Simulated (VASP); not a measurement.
Method: PBEsol GGA, VASP's PBE PAW potentials (set 64) (plane waves; VASP).

VASP ran on this input.

POSCAR:
```
Mg2Si
1
   -0.0000000000     2.8657643170     2.8657643170
    2.8657643170    -0.0000000000     2.8657643170
    2.8657643170     2.8657643170    -0.0000000000
Mg Si
2 1
Direct
  0.2500000000   0.2500000000   0.2500000000
  0.7500000000   0.7500000000   0.7500000000
  0.0000000000   1.0000000000   0.0000000000
```

### INCAR
```
ALGO=Normal
EDIFF=1E-6
EDIFFG=-0.02
ENCUT=500
GGA=PS
IBRION=2
ISIF=3
ISMEAR=1
LASPH=.TRUE.
LCHARG=.FALSE.
LREAL=.FALSE.
LWAVE=.FALSE.
NELM=100
NSW=40
PREC=Accurate
PSTRESS=300
SIGMA=0.1
SYSTEM=Mg2Si
```

File KPOINTS:
```
Automatic mesh
0
Gamma
9 9 9
0 0 0
```

POTCAR, in this order: Mg Si (PBE.64 set). Program: vasp_std.

Output

OUTCAR:
```
 ion  position               nearest neighbor table
   1  0.250  0.250  0.250-   3 2.48   3 2.48   3 2.48   3 2.48   2 2.87   2 2.87   2 2.87   2 2.87
                             2 2.87   2 2.87
   2  0.750  0.750  0.750-   3 2.48   3 2.48   3 2.48   3 2.48   1 2.87   1 2.87   1 2.87   1 2.87
                             1 2.87   1 2.87
   3  0.000  0.000  0.000-   2 2.48   2 2.48   2 2.48   1 2.48   2 2.48   1 2.48   1 2.48   1 2.48
  LATTYP: Found a face centered cubic cell.
 ALAT       =     5.7315286340
 Subroutine PRICEL returns:
 Original cell was already a primitive cell.
 Subroutine GETGRP returns: Found 48 space group operations
The static configuration has the point symmetry O_h .
The dynamic configuration has the point symmetry O_h .
 Subroutine INISYM returns: Found 48 space group operations
 Subroutine IBZKPT returns following result:
 Found     35 irreducible k-points:

 Following reciprocal coordinates:
            Coordinates               Weight
  0.000000  0.000000  0.000000      1.000000
  0.111111  0.000000  0.000000      8.000000
  0.222222  0.000000  0.000000      8.000000
  0.333333  0.000000  0.000000      8.000000
  0.444444  0.000000  0.000000      8.000000
  0.111111  0.111111  0.000000      6.000000
  0.222222  0.111111  0.000000     24.000000
  0.333333  0.111111  0.000000     24.000000
  0.444444  0.111111  0.000000     24.000000
 -0.444444  0.111111  0.000000     24.000000
 -0.333333  0.111111  0.000000     24.000000
 -0.222222  0.111111  0.000000     24.000000
 -0.111111  0.111111  0.000000     12.000000
  0.222222  0.222222  0.000000      6.000000
  0.333333  0.222222  0.000000     24.000000
  0.444444  0.222222  0.000000     24.000000
 -0.444444  0.222222  0.000000     24.000000
 -0.333333  0.222222  0.000000     24.000000
 -0.222222  0.222222  0.000000     12.000000
  0.333333  0.333333  0.000000      6.000000
  0.444444  0.333333  0.000000     24.000000
 -0.444444  0.333333  0.000000     24.000000
 -0.333333  0.333333  0.000000     12.000000
  0.444444  0.444444  0.000000      6.000000
 -0.444444  0.444444  0.000000     12.000000
  0.333333  0.222222  0.111111     24.000000
  0.444444  0.222222  0.111111     48.000000
 -0.444444  0.222222  0.111111     48.000000
  0.444444  0.333333  0.111111     24.000000
 -0.444444  0.333333  0.111111     48.000000
 -0.333333  0.333333  0.111111     48.000000
 -0.222222  0.333333  0.111111     24.000000
 -0.444444  0.444444  0.111111     24.000000
 -0.333333  0.444444  0.111111     24.000000
 -0.333333  0.444444  0.222222     24.000000
   k-points           NKPTS =     35   k-points in BZ     NKDIM =     35   number of bands    NBANDS=      8
   number of dos      NEDOS =    301   number of ions     NIONS =      3
   total plane-waves  NPLWV =  27000
   dimension x,y,z NGX =    30 NGY =   30 NGZ =   30
   dimension x,y,z NGXF=    60 NGYF=   60 NGZF=   60
   ions per type =               2   1
   PREC   = accura    normal or accurate (medium, high low for compatibility)
   ISTART =      0    job   : 0-new  1-cont  2-samecut
   ICHARG =      2    charge: 1-file 2-atom 10-const
   ISPIN  =      1    spin polarized calculation?
   LNONCOLLINEAR =      F non collinear calculations
   LSORBIT =      F    spin-orbit coupling
   INIWAV =      1    electr: 0-lowe 1-rand  2-diag
   ENCUT  =  500.0 eV  36.75 Ry    6.06 a.u.   7.39  7.39  7.39*2*pi/ulx,y,z
   NELM   =    100;   NELMIN=  2; NELMDL= -5     # of ELM steps
   EDIFF  = 0.1E-05   stopping-criterion for ELM
   LREAL  =      F    real-space projection
   NLSPLINE    = F    spline interpolate recip. space projectors
   LMAXMIX     =    2 max onsite mixed and CHGCAR
   VOSKOWN=      0    Vosko Wilk Nusair interpolation
   EDIFFG = -.2E-01   stopping-criterion for IOM
...
```

### OSZICAR
```
       N       E                     dE             d eps       ncg     rms          rms(c)
DAV:   1     0.747761851515E+01    0.74776E+01   -0.29052E+03   560   0.721E+02
DAV:   2    -0.884468748350E+01   -0.16322E+02   -0.15450E+02   808   0.720E+01
DAV:   3    -0.911885007019E+01   -0.27416E+00   -0.27437E+00   704   0.106E+01
DAV:   4    -0.911997252196E+01   -0.11225E-02   -0.11224E-02   912   0.796E-01
DAV:   5    -0.911997343193E+01   -0.90997E-06   -0.90948E-06   736   0.185E-02    0.433E+00
DAV:   6    -0.859073459232E+01    0.52924E+00   -0.10176E+00   624   0.460E+00    0.265E+00
DAV:   7    -0.848735355027E+01    0.10338E+00   -0.44947E-01   744   0.314E+00    0.111E+00
DAV:   8    -0.848391253788E+01    0.34410E-02   -0.10824E-02   704   0.740E-01    0.179E-01
DAV:   9    -0.848380389823E+01    0.10864E-03   -0.42461E-04   848   0.116E-01    0.124E-01
DAV:  10    -0.848380278575E+01    0.11125E-05   -0.72273E-05   744   0.508E-02    0.922E-02
DAV:  11    -0.848379904338E+01    0.37424E-05   -0.87337E-06   760   0.166E-02    0.127E-02
DAV:  12    -0.848379905620E+01   -0.12818E-07   -0.24205E-07   424   0.339E-03
   1 F= 0.32997839E+00 E0= 0.32998846E+00  d E =0.329978E+00
```

**OUTCAR**
```
------------------------ aborting loop because EDIFF is reached ----------------------------------------
  FORCE on cell =-STRESS in cart. coord.  units (eV):
  Direction    XX          YY          ZZ          XY          YZ          ZX
  --------------------------------------------------------------------------------------
  Total        8.8164710      8.8164710      8.8164710     -0.0000000     -0.0000000      0.0000000
  in kB      300.0916819    300.0916819    300.0916819     -0.0000000     -0.0000000      0.0000000
  external PRESSURE =       0.0916819 kB  Pullay stress =     300.0000000 kB
  volume of cell :       47.07
      direct lattice vectors                 reciprocal lattice vectors
     0.000000000  2.865764317  2.865764317    -0.174473524  0.174473524  0.174473524
     2.865764317  0.000000000  2.865764317     0.174473524 -0.174473524  0.174473524
     2.865764317  2.865764317  0.000000000     0.174473524  0.174473524 -0.174473524
  FREE ENERGIE OF THE ION-ELECTRON SYSTEM (eV)
  ---------------------------------------------------
  free  energy   TOTEN  =        -8.4837990562 eV

  energy  without entropy=       -8.4837688587  energy(sigma->0) =       -8.48378899
  enthalpy is  TOTEN    =         0.3299783941 eV   P V=        8.8137774503

 reached required accuracy - stopping structural energy minimisation
```
(Selected blocks of OUTCAR.)

The compound is Mg2Si in the antifluorite structure. It was relaxed first under an external pressure of 30 GPa.
